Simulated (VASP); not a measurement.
# Ru4Rh (an interface model) in VASP: relaxation of the atoms with PBE

Aim: the relaxation of the atoms of Ru4Rh (an interface model) with PBE.

Everything below comes from runs of VASP 6.6.1. Logs are shortened: lines on timing, memory, paths and dates and some standing lists are left out, and cuts for length are marked.

### 1 The crystal as given

The cell holds a interface, 5 atoms: a = 2.719 Å, b = 2.719 Å, c = 21.245 Å, α = 90.00°, β = 90.00°, γ = 120.00°.

The cell was built by a generator and needn't be a form met in nature.

### 2 Relaxation of the atoms, PBE

Contents of INCAR:

```
PREC = Accurate
ENCUT = 520
EDIFF = 1E-6
ISMEAR = 1
SIGMA = 0.1
LREAL = False
LASPH = True
NELM = 120
ALGO = Normal
ISIF = 2
LWAVE = False
LCHARG = False
LDIPOL = True
IDIPOL = 3
DIPOL = 0.5 0.5 0.491
GGA = PE
IBRION = 2
NSW = 90
EDIFFG = -0.02
KPAR = 2
```

Contents of KPOINTS:

```
regular mesh
0
Gamma
  14 14 1
```

Contents of POSCAR:

```
Ru4Rh
1.0
    2.7193470000      0.0000000000      0.0000000000
   -1.3596735000      2.3550235400      0.0000000000
    0.0000000000      0.0000000000     21.2445491100
Ru Rh
4 1
Selective dynamics
Direct
    0.3333330000      0.6666670000      0.2824253900  F F F
    0.6666670000      0.3333330000      0.3835422900  T T T
    0.3333330000      0.6666670000      0.4846592000  T T T
    0.6666670000      0.3333330000      0.5857761000  T T T
    0.6666670000      0.3333330000      0.7175746100  T T T
```

Potentials or basis: VASP PAW PBE potentials, release 64 (Ru_pv, Rh_pv).

Command:

```
$ cat potpaw_PBE.64/Ru_pv/POTCAR potpaw_PBE.64/Rh_pv/POTCAR > POTCAR
$ mpirun -np 2 vasp_std > vasp.out
```

OUTCAR:

```text
PREC = Accurate
   ENCUT = 520
   EDIFF = 1E-6
   ISMEAR = 1
   LREAL = False
   LASPH = True
   NELM = 120
   ISIF = 2
   GGA = PE
   IBRION = 2
   NSW = 90
   EDIFFG = -0.02

 ion  position               nearest neighbor table
   1  0.333  0.667  0.282-   2 2.66   2 2.66   2 2.66
   2  0.667  0.333  0.384-   1 2.66   1 2.66   3 2.66   3 2.66   1 2.66   3 2.66
   3  0.333  0.667  0.485-   4 2.66   4 2.66   2 2.66   2 2.66   4 2.66   2 2.66
   4  0.667  0.333  0.586-   3 2.66   3 2.66   3 2.66   5 2.80
   5  0.667  0.333  0.718-   4 2.80

  LATTYP: Found a hexagonal cell.
 ALAT       =     2.7193470000
 C/A-ratio  =     7.8123715399

  Lattice vectors:

 A1 = (   2.7193470000,   0.0000000000,   0.0000000000)
 A2 = (  -1.3596735000,   2.3550235400,   0.0000000000)
 A3 = (   0.0000000000,   0.0000000000,  21.2445491100)

Analysis of symmetry for initial positions (statically):
=====================================================================
 Subroutine PRICEL returns:
 Original cell was already a primitive cell.

 Routine SETGRP: Setting up the symmetry group for a
 hexagonal supercell.

 Subroutine GETGRP returns: Found  6 space group operations
 (whereof  6 operations were pure point group operations)
 out of a pool of 24 trial point group operations.

The static configuration has the point symmetry C_3v.

Analysis of symmetry for dynamics (positions and initial velocities):
=====================================================================
 Subroutine PRICEL returns:
 Original cell was already a primitive cell.

 Routine SETGRP: Setting up the symmetry group for a
 hexagonal supercell.

 Subroutine GETGRP returns: Found  6 space group operations
 (whereof  6 operations were pure point group operations)
 out of a pool of 24 trial point group operations.

The dynamic configuration has the point symmetry C_3v.

Analysis of constrained symmetry for selective dynamics:
=====================================================================
 Subroutine PRICEL returns:
 Original cell was already a primitive cell.

 Routine SETGRP: Setting up the symmetry group for a
 hexagonal supercell.

 Subroutine GETGRP returns: Found  6 space group operations
 (whereof  6 operations were pure point group operations)
 out of a pool of 24 trial point group operations.

The constrained configuration has the point symmetry C_3v.

 Subroutine INISYM returns: Found  6 space group operations
 (whereof  6 operations are pure point group operations),
 and found     1 'primitive' translations

----------------------------------------------------------------------------------------

                                     Primitive cell

  volume of cell :     136.0528

  direct lattice vectors                    reciprocal lattice vectors
     2.719347000  0.000000000  0.000000000     0.367735342  0.212312103  0.000000000
    -1.359673500  2.355023540  0.000000000     0.000000000  0.424624206  0.000000000
     0.000000000  0.000000000 21.244549110     0.000000000  0.000000000  0.047070898

  length of vectors
     2.719347000  2.719346962 21.244549110     0.424624200  0.424624206  0.047070898

  position of ions in fractional coordinates (direct lattice)
     0.333333000  0.666667000  0.282425390
     0.666667000  0.333333000  0.383542290
     0.333333000  0.666667000  0.484659200
     0.666667000  0.333333000  0.585776100
     0.666667000  0.333333000  0.717574610

  ion indices of the primitive-cell ions
   primitive index   ion index
                 1           1
                 2           2
                 3           3
                 4           4
                 5           5

----------------------------------------------------------------------------------------

 KPOINTS: regular mesh

Automatic generation of k-mesh.
 Grid dimensions read from file:
 generate k-points for:   14   14    1

 Generating k-lattice:

  Cartesian coordinates                     Fractional coordinates (reciprocal lattice)
     0.026266810  0.015165150  0.000000000     0.071428571  0.000000000  0.000000000
     0.000000000  0.030330300  0.000000000     0.000000000  0.071428571  0.000000000
     0.000000000  0.000000000  0.047070898     0.000000000  0.000000000  1.000000000

  Length of vectors
     0.030330300  0.030330300  0.047070898

  Shift w.r.t. Gamma in fractional coordinates (k-lattice)
     0.000000000  0.000000000  0.000000000

 Subroutine IBZKPT returns following result:
 ===========================================

 Found     24 irreducible k-points:

 Following reciprocal coordinates:
            Coordinates               Weight
  0.000000  0.000000  0.000000      1.000000
  0.071429  0.000000  0.000000      6.000000
  0.142857 -0.000000  0.000000      6.000000
  0.214286  0.000000  0.000000      6.000000
  0.285714  0.000000  0.000000      6.000000
  0.357143 -0.000000  0.000000      6.000000
[... 16 lines left out ...]
  0.285714  0.285714  0.000000      6.000000
  0.357143  0.285714  0.000000      6.000000
   k-points           NKPTS =     24   k-points in BZ     NKDIM =     24   number of bands    NBANDS=     42
   number of dos      NEDOS =    301   number of ions     NIONS =      5
   total plane-waves  NPLWV =  64000
   dimension x,y,z NGX =    20 NGY =   20 NGZ =  160
   dimension x,y,z NGXF=    40 NGYF=   40 NGZF=  320
   ions per type =               4   1
   NGX,Y,Z   is equivalent  to a cutoff of  12.23, 12.23, 12.52 a.u.
   NGXF,Y,Z  is equivalent  to a cutoff of  24.45, 24.45, 25.04 a.u.
 SYSTEM =  unknown system
   PREC   = accura    normal or accurate (medium, high low for compatibility)
   ISTART =      0    job   : 0-new  1-cont  2-samecut
   ICHARG =      2    charge: 1-file 2-atom 10-const
   ISPIN  =      1    spin polarized calculation?
   LNONCOLLINEAR =      F non collinear calculations
   LSORBIT =      F    spin-orbit coupling
   LASPH  =      T    aspherical Exc in radial PAW
   ENCUT  =  520.0 eV  38.22 Ry    6.18 a.u.   5.06  5.06 39.50*2*pi/ulx,y,z
   NELM   =    120;   NELMIN=  2; NELMDL= -5     # of ELM steps
   EDIFF  = 0.1E-05   stopping-criterion for ELM
   LREAL  =      F    real-space projection
   EDIFFG = -.2E-01   stopping-criterion for IOM
   NSW    =     90    number of steps for IOM
   IBRION =      2    ionic relax: 0-MD 1-quasi-New 2-CG
   NFREE  =      1    steps in history (QN), initial steepest desc. (CG)
   ISIF   =      2    stress and relaxation
   ISYM   =      2    0-nonsym 1-usesym 2-fastsym
   POTIM  = 0.5000    time-step for ionic-motion
   TEBEG  =    0.0;   TEEND  =   0.0 temperature during run
   PSTRESS=    0.0 pullay stress
   NELECT =      71.0000    total number of electrons
   NUPDOWN=      -1.0000    fix difference up-down
   EMIN   =  10.00;   EMAX   =-10.00  energy-range for DOS
   EFERMI =   0.00;   METHOD = LEGACY
   ISMEAR =     1;   SIGMA  =   0.10  broadening in eV -4-tet -1-fermi 0-gaus
   EFERMI_NEDOS =   21; number of points for ismear=-14 and -15
   IALGO  =     38    algorithm
   IMIX   =      4    mixing-type and parameters
     AMIX     =   0.40;   BMIX     =  1.00
     AMIX_MAG =   1.60;   BMIX_MAG =  1.00
  volume/ion in A,a.u.               =      27.21       183.63
  Fermi-wavevector in a.u.,A,eV,Ry     =   1.318030  2.490715 23.636067  1.737202
  Thomas-Fermi vector in A             =   2.448028
   LORBIT       =      0    0 simple, 1 ext, 2 COOP (PROOUT), +10 PAW based schemes
   GGA     = PE    functional components
   LHFCALC =     F    Hartree Fock is set to
   AEXX    =    0.0000 exact exchange contribution
   IVDW    =     0    specifies the selected vdW correction
   LEPSILON=     F    determine dielectric tensor
   LRPA    =     F    only Hartree local field effects (RPA)
 conjugate gradient relaxation of ions
 non-spin polarized calculation
 Methfessel and Paxton  Order N= 1 SIGMA  =   0.10
  energy-cutoff  :      520.00
  volume of cell :      136.05
 maximum number of plane-waves:      3709
   NGX = 11   NGY = 11   NGZ = 79

--------------------------------------- Ionic step        1  -------------------------------------------

 number of electron      71.0000019 magnetization

 Free energy of the ion-electron system (eV)
  ---------------------------------------------------
  ext. energy  EPLUGINS =         0.00000000
  ---------------------------------------------------
  free energy    TOTEN  =       -41.62838968 eV

  energy without entropy =      -41.62660705  energy(sigma->0) =      -41.62779547

------------------------ aborting loop because EDIFF is reached ----------------------------------------

  FORCE on cell =-STRESS in cart. coord.  units (eV):
  Direction    XX          YY          ZZ          XY          YZ          ZX
  --------------------------------------------------------------------------------------
  -------------------------------------------------------------------------------------
  Total       -5.3467366     -5.3467364     -7.6274168      0.0000000      0.0000000      0.0000000
  in kB      -62.9639507    -62.9639484    -89.8215745      0.0000000      0.0000000      0.0000000
  external PRESSURE =     -71.9164912 kB  Pullay stress =       0.0000000 kB
[... 98 lines left out ...]
  FREE ENERGIE OF THE ION-ELECTRON SYSTEM (eV)
  ---------------------------------------------------
  free  energy   TOTEN  =       -41.9408753643 eV

  energy  without entropy=      -41.9460080357  energy(sigma->0) =      -41.94258625

 dipolmoment           0.000000      0.000000      0.004531 electrons x Angstroem

 vacuum level on the upper side and lower side of the slab       (xc-potential included)        -0.024         0.026

[... ionic steps 4 to 17 ...]

--------------------------------------- Ionic step       18  -------------------------------------------

 number of electron      71.0000012 magnetization

------------------------ aborting loop because EDIFF is reached ----------------------------------------
[... 73 lines left out ...]
--------------------------------------- Ionic step       20  -------------------------------------------

 number of electron      71.0000012 magnetization

 dipolmoment           0.000000      0.000000     -0.001977 electrons x Angstroem

 Free energy of the ion-electron system (eV)
  ---------------------------------------------------
  ext. energy  EPLUGINS =         0.00000000
  ---------------------------------------------------
  free energy    TOTEN  =       -42.13197036 eV

  energy without entropy =      -42.13521004  energy(sigma->0) =      -42.13305025

 E-fermi :   3.8111     XC(G=0):  -8.0555

 val. band max:        3.8095416073   @ k =   0.3571   0.1429   0.0000
 cond. band min:       3.8128399028   @ k =   0.4286   0.0000   0.0000
 fundamental gap:      0.0032982955
 Fermi energy:         3.8110726839

 k-point     1 :       0.0000    0.0000    0.0000
  band No.  band energies     occupation
      1     -42.2645      2.00000
      2     -42.0233      2.00000
      3     -42.0233      2.00000
      4     -39.7377      2.00000
      5     -39.3889      2.00000
      6     -38.9892      2.00000
[... 1069 lines left out ...]
     41      10.3582      0.00000
     42      10.8494      0.00000

------------------------ aborting loop because EDIFF is reached ----------------------------------------

 vacuum level on the upper side and lower side of the slab       (xc-potential included)        -0.228        -0.202

  FORCE on cell =-STRESS in cart. coord.  units (eV):
  Direction    XX          YY          ZZ          XY          YZ          ZX
  --------------------------------------------------------------------------------------
  -------------------------------------------------------------------------------------
  Total       -3.7153111     -3.7153110     -0.2172608     -0.0000000      0.0000000      0.0000000
  in kB      -43.7520465    -43.7520449     -2.5584952     -0.0000000      0.0000000      0.0000000
  external PRESSURE =     -30.0208622 kB  Pullay stress =       0.0000000 kB
[... 20 lines left out ...]
  FREE ENERGIE OF THE ION-ELECTRON SYSTEM (eV)
  ---------------------------------------------------
  free  energy   TOTEN  =       -42.1319703627 eV

  energy  without entropy=      -42.1352100391  energy(sigma->0) =      -42.13305025

 reached required accuracy - stopping structural energy minimisation

 vacuum level on the upper side and lower side of the slab         8.647         8.672
```

Run time: 15 min. Hardware: 2 MPI ranks of Intel Xeon 6975P-C (Granite Rapids), shared host; peak memory 0.31 GiB.

Results:

```yaml
Free_energy: -42.1320 eV
Energy_gained_by_relaxing: 100.7 meV/atom
Ionic_steps: 20
Band_gap_on_the_k_mesh: none (metal or under the smearing width)
```

Step by step:
| step | energy change (eV) | largest force (eV/Å) | pressure (GPa) |
| --- | --- | --- | --- |
| 1 | 0.0000 | 1.5584 | -7.19 |
| 2 | -0.1680 | 1.5367 | -7.35 |
| 3 | -0.3125 | 1.3908 | -5.16 |
| 4 | -0.3518 | 0.9671 | -6.81 |
| 5 | -0.3680 | 0.8311 | -6.43 |
| 6 | -0.3688 | 0.8803 | -6.32 |
| 7 | -0.4143 | 0.8297 | -5.70 |
| 8 | -0.4146 | 0.8908 | -5.61 |
| 9 | -0.4468 | 0.8399 | -5.47 |
| 10 | -0.4468 | 0.8354 | -5.46 |
| 11 | -0.4599 | 0.7346 | -5.22 |
| 12 | -0.4884 | 0.3926 | -4.41 |
| 13 | -0.4900 | 0.4533 | -2.50 |
| 14 | -0.4992 | 0.2622 | -3.48 |
| 15 | -0.4972 | 0.4555 | -2.69 |
| 16 | -0.5026 | 0.1237 | -3.14 |
| 17 | -0.5028 | 0.1242 | -2.90 |
| 18 | -0.5035 | 0.0352 | -3.02 |
| 19 | -0.5036 | 0.0348 | -3.01 |
| 20 | -0.5036 | 0.0357 | -3.00 |

Final structure:
```yaml
crystal:
  lattice:
    - [2.71935, 0.00000, 0.00000]
    - [-1.35967, 2.35502, 0.00000]
    - [0.00000, 0.00000, 21.24455]
  atoms:
    - { symbol: Ru, position: [0.33333, 0.66667, 0.28243] }
    - { symbol: Ru, position: [0.66667, 0.33333, 0.38047] }
    - { symbol: Ru, position: [0.33333, 0.66667, 0.48154] }
    - { symbol: Ru, position: [0.66667, 0.33333, 0.58179] }
    - { symbol: Rh, position: [0.66667, 0.33333, 0.69431] }
```
